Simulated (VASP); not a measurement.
Level of theory: MS2 meta-GGA, VASP's PBE PAW potentials (set 64) (plane waves; VASP).

The input files of a VASP run:

### INCAR
```
SYSTEM=Ge
PREC=Accurate; ENCUT=520; LREAL=F
LASPH=T
EDIFF=1E-6; NELM=100; ALGO=Normal
LMAXMIX=4; LMIXTAU=T
ISMEAR=0; SIGMA=0.05
METAGGA=MS2
IBRION=2; NSW=60; ISIF=3
EDIFFG=-0.01
LWAVE=F; LCHARG=F
```

POSCAR:
```
Ge
1
    0.0000000000     2.8290000000     2.8290000000
    2.8290000000     0.0000000000     2.8290000000
    2.8290000000     2.8290000000     0.0000000000
Ge
2
Direct
  0.0000000000   0.0000000000   0.0000000000
  0.2500000000   0.2500000000   0.2500000000
```

**KPOINTS**
```
Automatic mesh
0
Gamma
7 7 7
0 0 0
```

POTCAR, in this order: Ge_d (PBE.64 set). Program: vasp_std.

Output

**OUTCAR**
```
 ion  position               nearest neighbor table
   1  0.000  0.000  0.000-   2 2.45   2 2.45   2 2.45   2 2.45
   2  0.250  0.250  0.250-   1 2.45   1 2.45   1 2.45   1 2.45
  LATTYP: Found a face centered cubic cell.
 ALAT       =     5.6580000000
 Subroutine PRICEL returns:
 Original cell was already a primitive cell.
 Subroutine GETGRP returns: Found 48 space group operations
The static configuration has the point symmetry T_d .
 The point group associated with its full space group is O_h .
The dynamic configuration has the point symmetry T_d .
 Subroutine INISYM returns: Found 48 space group operations
 Subroutine IBZKPT returns following result:
 Found     20 irreducible k-points:

 Following reciprocal coordinates:
            Coordinates               Weight
  0.000000  0.000000  0.000000      1.000000
  0.142857  0.000000  0.000000      8.000000
  0.285714  0.000000  0.000000      8.000000
  0.428571  0.000000  0.000000      8.000000
  0.142857  0.142857  0.000000      6.000000
  0.285714  0.142857  0.000000     24.000000
  0.428571  0.142857  0.000000     24.000000
 -0.428571  0.142857  0.000000     24.000000
 -0.285714  0.142857  0.000000     24.000000
 -0.142857  0.142857  0.000000     12.000000
  0.285714  0.285714  0.000000      6.000000
  0.428571  0.285714  0.000000     24.000000
 -0.428571  0.285714  0.000000     24.000000
 -0.285714  0.285714  0.000000     12.000000
  0.428571  0.428571  0.000000      6.000000
 -0.428571  0.428571  0.000000     12.000000
  0.428571  0.285714  0.142857     24.000000
 -0.428571  0.285714  0.142857     48.000000
 -0.428571  0.428571  0.142857     24.000000
 -0.285714  0.428571  0.142857     24.000000
   k-points           NKPTS =     20   k-points in BZ     NKDIM =     20   number of bands    NBANDS=     18
   number of dos      NEDOS =    301   number of ions     NIONS =      2
   total plane-waves  NPLWV =  27000
...
```

**OSZICAR**
```
       N       E                     dE             d eps       ncg     rms          rms(c)
DAV:   1     0.138656802660E+03    0.13866E+03   -0.13679E+04   732   0.380E+03
DAV:   2    -0.440046450929E+01   -0.14306E+03   -0.14073E+03   720   0.488E+02
DAV:   3    -0.225117863610E+02   -0.18111E+02   -0.17900E+02   786   0.136E+02
DAV:   4    -0.230612846424E+02   -0.54950E+00   -0.54739E+00   858   0.279E+01
DAV:   5    -0.230699754173E+02   -0.86908E-02   -0.86896E-02   816   0.350E+00    0.463E+00
DAV:   6    -0.116289720897E+02    0.11441E+02   -0.63999E+00   924   0.356E+01    0.202E+00
DAV:   7    -0.117985141036E+02   -0.16954E+00   -0.89805E-01   736   0.866E+00    0.880E-01
DAV:   8    -0.113362640940E+02    0.46225E+00   -0.14090E+00   720   0.968E+00    0.791E-01
DAV:   9    -0.114795511793E+02   -0.14329E+00   -0.80107E-02   746   0.329E+00    0.572E-01
DAV:  10    -0.115053973095E+02   -0.25846E-01   -0.55925E-03   828   0.897E-01    0.472E-01
DAV:  11    -0.115345133676E+02   -0.29116E-01   -0.14762E-02   768   0.128E+00    0.286E-01
DAV:  12    -0.115456724942E+02   -0.11159E-01   -0.16921E-02   724   0.117E+00    0.858E-02
DAV:  13    -0.115470720725E+02   -0.13996E-02   -0.19529E-03   912   0.704E-01    0.886E-02
DAV:  14    -0.115469793004E+02    0.92772E-04   -0.31641E-04   722   0.218E-01    0.646E-02
DAV:  15    -0.115484049865E+02   -0.14257E-02   -0.36426E-03   720   0.600E-01    0.224E-02
DAV:  16    -0.115484301588E+02   -0.25172E-04   -0.10144E-04   786   0.102E-01    0.157E-02
DAV:  17    -0.115484265194E+02    0.36395E-05   -0.28964E-05   900   0.949E-02    0.634E-03
DAV:  18    -0.115484511274E+02   -0.24608E-04   -0.17210E-05   790   0.438E-02    0.408E-03
DAV:  19    -0.115484422006E+02    0.89268E-05   -0.84021E-07   584   0.126E-02    0.202E-03
DAV:  20    -0.115484505780E+02   -0.83774E-05   -0.19389E-06   564   0.141E-02    0.625E-04
DAV:  21    -0.115484541919E+02   -0.36139E-05   -0.30399E-07   378   0.782E-03    0.529E-04
DAV:  22    -0.115484547921E+02   -0.60025E-06   -0.68726E-08   360   0.380E-03
   1 F= -.11548455E+02 E0= -.11548455E+02  d E =-.115485E+02
       N       E                     dE             d eps       ncg     rms          rms(c)
DAV:   1    -0.116246965062E+02   -0.76242E-01   -0.10604E+00   956   0.215E+01    0.166E+00
DAV:   2    -0.115717650313E+02    0.52931E-01   -0.73149E-02   964   0.560E+00    0.846E-01
DAV:   3    -0.115526607759E+02    0.19104E-01   -0.40956E-02   938   0.391E+00    0.217E-01
DAV:   4    -0.115504270890E+02    0.22337E-02   -0.92756E-03   744   0.173E+00    0.102E-01
DAV:   5    -0.115487403770E+02    0.16867E-02   -0.14048E-02   720   0.130E+00    0.512E-02
DAV:   6    -0.115502005971E+02   -0.14602E-02   -0.20926E-03   720   0.553E-01    0.318E-02
DAV:   7    -0.115502574907E+02   -0.56894E-04   -0.13021E-03   720   0.421E-01    0.513E-03
DAV:   8    -0.115503044447E+02   -0.46954E-04   -0.60450E-05   720   0.883E-02    0.291E-03
DAV:   9    -0.115503066783E+02   -0.22336E-05   -0.19523E-06   598   0.199E-02    0.340E-03
DAV:  10    -0.115503111432E+02   -0.44649E-05   -0.15668E-06   562   0.148E-02    0.101E-03
DAV:  11    -0.115503111278E+02    0.15410E-07   -0.34806E-06   560   0.218E-02
   2 F= -.11550311E+02 E0= -.11550311E+02  d E =-.185634E-02
       N       E                     dE             d eps       ncg     rms          rms(c)
DAV:   1    -0.115530805192E+02   -0.27694E-02   -0.36121E-02   956   0.408E+00    0.301E-01
DAV:   2    -0.115509635865E+02    0.21169E-02   -0.24051E-03   964   0.996E-01    0.154E-01
DAV:   3    -0.115501375782E+02    0.82601E-03   -0.14044E-03   938   0.722E-01    0.384E-02
DAV:   4    -0.115502360784E+02   -0.98500E-04   -0.26660E-04   788   0.299E-01    0.191E-02
DAV:   5    -0.115502781532E+02   -0.42075E-04   -0.44803E-04   720   0.230E-01    0.909E-03
DAV:   6    -0.115503526252E+02   -0.74472E-04   -0.76164E-05   720   0.102E-01    0.564E-03
DAV:   7    -0.115504020681E+02   -0.49443E-04   -0.61164E-05   720   0.894E-02    0.121E-03
DAV:   8    -0.115503958225E+02    0.62456E-05   -0.49070E-06   560   0.240E-02    0.577E-04
DAV:   9    -0.115503957392E+02    0.83282E-07   -0.96769E-08   360   0.463E-03
   3 F= -.11550396E+02 E0= -.11550396E+02  d E =-.194095E-02
       N       E                     dE             d eps       ncg     rms          rms(c)
DAV:   1    -0.115521551025E+02   -0.17593E-02   -0.24282E-02   956   0.334E+00    0.246E-01
DAV:   2    -0.115506852057E+02    0.14699E-02   -0.16093E-03   964   0.815E-01    0.126E-01
DAV:   3    -0.115501030093E+02    0.58220E-03   -0.94326E-04   938   0.590E-01    0.315E-02
DAV:   4    -0.115501909532E+02   -0.87944E-04   -0.18918E-04   766   0.247E-01    0.155E-02
DAV:   5    -0.115502253479E+02   -0.34395E-04   -0.32390E-04   720   0.196E-01    0.765E-03
DAV:   6    -0.115502870781E+02   -0.61730E-04   -0.59873E-05   720   0.903E-02    0.450E-03
DAV:   7    -0.115503255368E+02   -0.38459E-04   -0.39759E-05   720   0.723E-02    0.941E-04
DAV:   8    -0.115503206542E+02    0.48826E-05   -0.34794E-06   560   0.202E-02    0.459E-04
DAV:   9    -0.115503205909E+02    0.63276E-07   -0.67320E-08   360   0.385E-03
   4 F= -.11550321E+02 E0= -.11550321E+02  d E =-.186580E-02
```

### OUTCAR
```
------------------------ aborting loop because EDIFF is reached ----------------------------------------
  FORCE on cell =-STRESS in cart. coord.  units (eV):
  Direction    XX          YY          ZZ          XY          YZ          ZX
  --------------------------------------------------------------------------------------
  Total       -0.0020327     -0.0020327     -0.0020327      0.0000000      0.0000000      0.0000000
  in kB       -0.0726981     -0.0726981     -0.0726981      0.0000000      0.0000000      0.0000000
  external PRESSURE =      -0.0726981 kB  Pullay stress =       0.0000000 kB
  volume of cell :       44.80
      direct lattice vectors                 reciprocal lattice vectors
    -0.000000000  2.818885955  2.818885955    -0.177375037  0.177375037  0.177375037
     2.818885955  0.000000000  2.818885955     0.177375037 -0.177375037  0.177375037
     2.818885955  2.818885955  0.000000000     0.177375037  0.177375037 -0.177375037
 POSITION                                       TOTAL-FORCE (eV/Angst)
 -----------------------------------------------------------------------------------
      0.00000      0.00000      0.00000        -0.000000     -0.000000     -0.000000
      1.40944      1.40944      1.40944         0.000000      0.000000      0.000000
 -----------------------------------------------------------------------------------
    total drift:                                0.000000     -0.000000      0.000000
  FREE ENERGIE OF THE ION-ELECTRON SYSTEM (eV)
  ---------------------------------------------------
  free  energy   TOTEN  =       -11.5503205909 eV

  energy  without entropy=      -11.5503205909  energy(sigma->0) =      -11.55032059

 reached required accuracy - stopping structural energy minimisation
```
(Selected blocks of OUTCAR.)

File CONTCAR:
```
Ge
   1.00000000000000
    -0.0000000000000000    2.8188859550349559    2.8188859550349559
     2.8188859550349559    0.0000000000000000    2.8188859550349559
     2.8188859550349559    2.8188859550349559    0.0000000000000000
  Ge
     2
Direct
     0.0000000000000000    0.0000000000000000    0.0000000000000000
     0.2500000000000000    0.2500000000000000    0.2500000000000000
```

### OUTCAR
```
 val. band max:        4.8133492642   @ k =   0.0000   0.0000   0.0000

 cond. band min:       5.4325711281   @ k =   0.4286   0.0000   0.0000


 Fermi energy:         5.0509398835

 k-point     1 :       0.0000    0.0000    0.0000
  band No.  band energies     occupation
      1     -19.9455      2.00000
      2     -19.9455      2.00000
      3     -19.9454      2.00000
      4     -19.8995      2.00000
      5     -19.8994      2.00000
      6     -19.6687      2.00000
      7     -19.6687      2.00000
      8     -19.6686      2.00000
      9     -19.6618      2.00000
     10     -19.6618      2.00000
     11      -8.0947      2.00000
     12       4.8130      2.00000
     13       4.8131      2.00000
     14       4.8133      2.00000
     15       5.5013      0.00000
     16       7.7273      0.00000
     17       7.7273      0.00000
     18       7.7276      0.00000

 k-point     2 :       0.1429    0.0000    0.0000
  band No.  band energies     occupation
      1     -19.9550      2.00000
      2     -19.9549      2.00000
      3     -19.9416      2.00000
      4     -19.8854      2.00000
      5     -19.8853      2.00000
      6     -19.6877      2.00000
      7     -19.6876      2.00000
      8     -19.6734      2.00000
      9     -19.6451      2.00000
     10     -19.6451      2.00000
     11      -7.8391      2.00000
     12       2.2710      2.00000
     13       4.4190      2.00000
     14       4.4193      2.00000
     15       6.2941      0.00000
     16       8.2701      0.00000
     17       8.2703      0.00000
     18       8.8828      0.00000

 k-point     3 :       0.2857    0.0000    0.0000
  band No.  band energies     occupation
      1     -19.9660      2.00000
      2     -19.9659      2.00000
      3     -19.9326      2.00000
      4     -19.8655      2.00000
      5     -19.8655      2.00000
      6     -19.7048      2.00000
      7     -19.7047      2.00000
      8     -19.6845      2.00000
      9     -19.6321      2.00000
...
```

The compound is Ge in the diamond structure. This run relaxes it. Symmetry was kept, so distortions that lower it aren't found. The k-mesh has no point at L, where germanium's conduction band minimum lies, so the minimum printed in the log is only the lowest among the mesh's points, and the gap read from it isn't the true band gap at this level.
